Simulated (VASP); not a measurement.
Input for VASP

POSCAR:
```
InP
1
    0.0000000000     2.9350000000     2.9350000000
    2.9350000000     0.0000000000     2.9350000000
    2.9350000000     2.9350000000     0.0000000000
In P
1 1
Direct
 -0.0119250426   0.0119250426   0.0289608177
  0.2500000000   0.2500000000   0.2500000000
```

### KPOINTS
```
Automatic mesh
0
Gamma
6 6 6
0 0 0
```

### INCAR
```
SYSTEM = InP
PREC = Accurate
ENCUT = 400
EDIFF = 1E-6
NELM = 100
ALGO = Normal
LREAL = .FALSE.
LASPH = .TRUE.
ISMEAR = 0
SIGMA = 0.05
GGA = PE
LMAXMIX = 4
LWAVE = .FALSE.
LCHARG = .FALSE.
ISIF = 2
IBRON = 2
NSW = 10
POTIM = 0.5
ISYM = 0
```

POTCAR, in this order: In_d P (PBE.64 set). Program: vasp_std.

Output

The run ends quietly. Is anything wrong with it?

The cause: IBRION is misspelt, so VASP ignores the line and takes its default. The run ends without an error. Against the sound run, the energy per atom (σ→0) increases by 0.034 eV/atom; the pressure rises by 0.40 GPa. To mend it, set IBRION = 2, set NSW = 40, set EDIFFG = -0.01, remove IBRON, remove POTIM, remove ISYM.

The mended run (PBE GGA, plane waves, VASP's PBE PAW potentials (set 64)) converges, and its OSZICAR ends with
```
   7 F= -.83746450E+01 E0= -.83746450E+01  d E =-.242403E-04
```

The compound is InP in the zinc blende structure. The cell was not relaxed at this level, atoms are displaced from their ideal sites.
